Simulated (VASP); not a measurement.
OSZICAR of a VASP run on Ge:

OSZICAR:
```
...
DAV:   5    -0.253806490798E+02   -0.39649E-02   -0.39645E-02   336   0.103E+00    0.493E+00
DAV:   6    -0.251480104858E+02    0.23264E+00   -0.27116E-01   344   0.225E+00    0.294E+00
DAV:   7    -0.250493530208E+02    0.98657E-01   -0.24357E-01   336   0.256E+00    0.414E-01
DAV:   8    -0.250497663466E+02   -0.41333E-03   -0.13538E-02   376   0.677E-01    0.167E-01
DAV:   9    -0.250496387726E+02    0.12757E-03   -0.20530E-03   336   0.235E-01    0.680E-02
DAV:  10    -0.250494886143E+02    0.15016E-03   -0.71358E-04   336   0.130E-01    0.343E-02
DAV:  11    -0.250492780090E+02    0.21061E-03   -0.66126E-04   344   0.116E-01    0.162E-02
DAV:  12    -0.250493587690E+02   -0.80760E-04   -0.85750E-05   336   0.422E-02    0.102E-02
DAV:  13    -0.250494376727E+02   -0.78904E-04   -0.64184E-05   280   0.330E-02    0.543E-03
DAV:  14    -0.250494940893E+02   -0.56417E-04   -0.11229E-05   264   0.181E-02    0.294E-03
DAV:  15    -0.250495523988E+02   -0.58310E-04   -0.78937E-06   272   0.118E-02    0.239E-03
DAV:  16    -0.250496226891E+02   -0.70290E-04   -0.54583E-06   248   0.982E-03    0.147E-03
DAV:  17    -0.250496571641E+02   -0.34475E-04   -0.19835E-06   200   0.599E-03    0.777E-04
DAV:  18    -0.250496832515E+02   -0.26087E-04   -0.33988E-06   240   0.391E-03    0.206E-04
DAV:  19    -0.250496862180E+02   -0.29665E-05   -0.21751E-07   168   0.121E-03
   1 F= -.25049686E+02 E0= -.25051253E+02  d E =-.250497E+02
       N       E                     dE             d eps       ncg     rms          rms(c)
DAV:   1    -0.250772742160E+02   -0.27591E-01   -0.60142E-01   264   0.423E+00    0.217E-01
DAV:   2    -0.250807577109E+02   -0.34835E-02   -0.41447E-02   336   0.103E+00    0.764E-02
DAV:   3    -0.250807240781E+02    0.33633E-04   -0.14432E-03   408   0.193E-01    0.386E-02
DAV:   4    -0.250807462506E+02   -0.22173E-04   -0.11825E-04   328   0.638E-02    0.212E-02
DAV:   5    -0.250807537771E+02   -0.75265E-05   -0.15133E-05   224   0.261E-02
   2 F= -.25080754E+02 E0= -.25081394E+02  d E =-.310676E-01
       N       E                     dE             d eps       ncg     rms          rms(c)
DAV:   1    -0.250845749435E+02   -0.38287E-02   -0.73604E-02   256   0.148E+00    0.746E-02
DAV:   2    -0.250849759912E+02   -0.40105E-03   -0.50103E-03   336   0.360E-01    0.262E-02
DAV:   3    -0.250849728610E+02    0.31302E-05   -0.19228E-04   408   0.699E-02    0.133E-02
DAV:   4    -0.250849784136E+02   -0.55526E-05   -0.13951E-05   192   0.228E-02
   3 F= -.25084978E+02 E0= -.25085092E+02  d E =-.352922E-01
       N       E                     dE             d eps       ncg     rms          rms(c)
DAV:   1    -0.250829413959E+02    0.20315E-02   -0.29161E-01   256   0.294E+00    0.146E-01
DAV:   2    -0.250846594746E+02   -0.17181E-02   -0.19436E-02   336   0.706E-01    0.546E-02
DAV:   3    -0.250846391441E+02    0.20330E-04   -0.60942E-04   416   0.127E-01    0.287E-02
DAV:   4    -0.250846497300E+02   -0.10586E-04   -0.57066E-05   312   0.438E-02    0.138E-02
DAV:   5    -0.250846556952E+02   -0.59652E-05   -0.67812E-06   160   0.174E-02
   4 F= -.25084656E+02 E0= -.25084147E+02  d E =-.349695E-01
       N       E                     dE             d eps       ncg     rms          rms(c)
DAV:   1    -0.250855819802E+02   -0.93225E-03   -0.49883E-02   256   0.121E+00    0.604E-02
DAV:   2    -0.250858849343E+02   -0.30295E-03   -0.32758E-03   336   0.290E-01    0.230E-02
DAV:   3    -0.250858819719E+02    0.29624E-05   -0.97792E-05   408   0.514E-02    0.120E-02
DAV:   4    -0.250858828448E+02   -0.87291E-06   -0.10354E-05   168   0.189E-02
   5 F= -.25085883E+02 E0= -.25085563E+02  d E =-.361966E-01
       N       E                     dE             d eps       ncg     rms          rms(c)
DAV:   1    -0.251010387316E+02   -0.15157E-01   -0.40057E-01   256   0.333E+00    0.134E-01
DAV:   2    -0.251032915535E+02   -0.22528E-02   -0.23906E-02   336   0.773E-01    0.619E-02
DAV:   3    -0.251032091246E+02    0.82429E-04   -0.59415E-04   360   0.134E-01    0.376E-02
DAV:   4    -0.251032017826E+02    0.73420E-05   -0.11841E-04   344   0.568E-02    0.163E-02
DAV:   5    -0.251032007438E+02    0.10387E-05   -0.12537E-05   240   0.225E-02
   6 F= -.25103201E+02 E0= -.25102838E+02  d E =-.173179E-01
       N       E                     dE             d eps       ncg     rms          rms(c)
DAV:   1    -0.251187247136E+02   -0.15523E-01   -0.35688E+00   256   0.991E+00    0.407E-01
DAV:   2    -0.251393811531E+02   -0.20656E-01   -0.22058E-01   336   0.233E+00    0.193E-01
DAV:   3    -0.251386474061E+02    0.73375E-03   -0.53281E-03   360   0.411E-01    0.120E-01
DAV:   4    -0.251385571988E+02    0.90207E-04   -0.11732E-03   344   0.176E-01    0.502E-02
DAV:   5    -0.251385392286E+02    0.17970E-04   -0.14997E-04   392   0.708E-02    0.127E-02
DAV:   6    -0.251385359238E+02    0.33048E-05   -0.14675E-05   208   0.229E-02
   7 F= -.25138536E+02 E0= -.25138458E+02  d E =-.526531E-01
       N       E                     dE             d eps       ncg     rms          rms(c)
DAV:   1    -0.250585548977E+02    0.79984E-01   -0.13947E+01   256   0.195E+01    0.834E-01
DAV:   2    -0.251441901261E+02   -0.85635E-01   -0.90773E-01   336   0.474E+00    0.411E-01
DAV:   3    -0.251412947522E+02    0.28954E-02   -0.22600E-02   376   0.843E-01    0.266E-01
DAV:   4    -0.251411689318E+02    0.12582E-03   -0.38731E-03   328   0.340E-01    0.135E-01
DAV:   5    -0.251411837448E+02   -0.14813E-04   -0.10226E-03   360   0.180E-01    0.273E-02
DAV:   6    -0.251411753860E+02    0.83588E-05   -0.17839E-04   328   0.727E-02    0.148E-02
DAV:   7    -0.251411769226E+02   -0.15366E-05   -0.20984E-05   240   0.243E-02
   8 F= -.25141177E+02 E0= -.25139016E+02  d E =-.552941E-01
       N       E                     dE             d eps       ncg     rms          rms(c)
DAV:   1    -0.251317063024E+02    0.94691E-02   -0.34243E+00   256   0.971E+00    0.403E-01
DAV:   2    -0.251509852660E+02   -0.19279E-01   -0.20350E-01   352   0.226E+00    0.180E-01
DAV:   3    -0.251504378382E+02    0.54743E-03   -0.57999E-03   376   0.387E-01    0.105E-01
DAV:   4    -0.251504292429E+02    0.85953E-05   -0.72617E-04   320   0.156E-01    0.514E-02
DAV:   5    -0.251504588352E+02   -0.29592E-04   -0.19176E-04   344   0.799E-02    0.112E-02
DAV:   6    -0.251504593887E+02   -0.55350E-06   -0.20868E-05   272   0.273E-02
   9 F= -.25150459E+02 E0= -.25150374E+02  d E =-.645765E-01
       N       E                     dE             d eps       ncg     rms          rms(c)
DAV:   1    -0.251496667286E+02    0.79211E-03   -0.14834E-01   256   0.202E+00    0.802E-02
DAV:   2    -0.251504886075E+02   -0.82188E-03   -0.88485E-03   344   0.471E-01    0.382E-02
DAV:   3    -0.251504566906E+02    0.31917E-04   -0.24359E-04   384   0.817E-02    0.227E-02
DAV:   4    -0.251504563772E+02    0.31339E-06   -0.34254E-05   280   0.331E-02
  10 F= -.25150456E+02 E0= -.25149972E+02  d E =-.645735E-01
       N       E                     dE             d eps       ncg     rms          rms(c)
DAV:   1    -0.251504790009E+02   -0.22310E-04   -0.50542E-02   256   0.118E+00    0.463E-02
DAV:   2    -0.251507690420E+02   -0.29004E-03   -0.30406E-03   352   0.275E-01    0.215E-02
DAV:   3    -0.251507622588E+02    0.67832E-05   -0.83111E-05   360   0.473E-02    0.127E-02
DAV:   4    -0.251507627070E+02   -0.44825E-06   -0.10567E-05   160   0.191E-02
  11 F= -.25150763E+02 E0= -.25150521E+02  d E =-.648799E-01
       N       E                     dE             d eps       ncg     rms          rms(c)
DAV:   1    -0.251508565718E+02   -0.94313E-04   -0.85353E-02   296   0.173E+00    0.897E-02
DAV:   2    -0.251511653804E+02   -0.30881E-03   -0.57246E-03   376   0.401E-01    0.347E-02
DAV:   3    -0.251511751614E+02   -0.97811E-05   -0.19495E-04   312   0.757E-02    0.193E-02
DAV:   4    -0.251511704997E+02    0.46617E-05   -0.12769E-05   296   0.210E-02
  12 F= -.25151170E+02 E0= -.25151058E+02  d E =-.407793E-03
       N       E                     dE             d eps       ncg     rms          rms(c)
DAV:   1    -0.251515256991E+02   -0.35054E-03   -0.16954E-02   288   0.768E-01    0.398E-02
DAV:   2    -0.251515889125E+02   -0.63213E-04   -0.11235E-03   376   0.177E-01    0.149E-02
DAV:   3    -0.251515897186E+02   -0.80607E-06   -0.36805E-05   328   0.325E-02    0.848E-03
DAV:   4    -0.251515883660E+02    0.13526E-05   -0.20258E-06   160   0.883E-03
  13 F= -.25151588E+02 E0= -.25151459E+02  d E =-.825659E-03
       N       E                     dE             d eps       ncg     rms          rms(c)
DAV:   1    -0.251515896714E+02    0.47158E-07   -0.32433E-05   328   0.351E-02    0.219E-03
DAV:   2    -0.251515899086E+02   -0.23719E-06   -0.27203E-06   152   0.918E-03    0.107E-03
DAV:   3    -0.251515899761E+02   -0.67469E-07   -0.35785E-07   136   0.347E-03    0.502E-04
DAV:   4    -0.251515900160E+02   -0.39931E-07   -0.99059E-08   128   0.179E-03
  14 F= -.25151590E+02 E0= -.25151459E+02  d E =-.827309E-03
       N       E                     dE             d eps       ncg     rms          rms(c)
DAV:   1    -0.251518248653E+02   -0.23489E-03   -0.11066E-02   256   0.586E-01    0.310E-02
DAV:   2    -0.251518823763E+02   -0.57511E-04   -0.69962E-04   368   0.136E-01    0.130E-02
DAV:   3    -0.251518817169E+02    0.65949E-06   -0.25498E-05   280   0.272E-02    0.671E-03
DAV:   4    -0.251518820788E+02   -0.36192E-06   -0.29047E-06   152   0.101E-02
  15 F= -.25151882E+02 E0= -.25152087E+02  d E =-.292063E-03
```

Which electronic solver shows in the log?

It is blocked Davidson (ALGO = Normal, or the opening steps of other solvers). The INCAR had ALGO = Normal.

Can the final energy be trusted as converged?

Self-consistency was reached. It stopped with EDIFF = 1E-5, NELM = 100, NSW = 70 and EDIFFG = -0.03 after 15 ionic steps (PBE GGA, plane waves, VASP's PBE PAW potentials (set 64)).

The cell is a thin slab with vacuum, built from Ge (diamond).
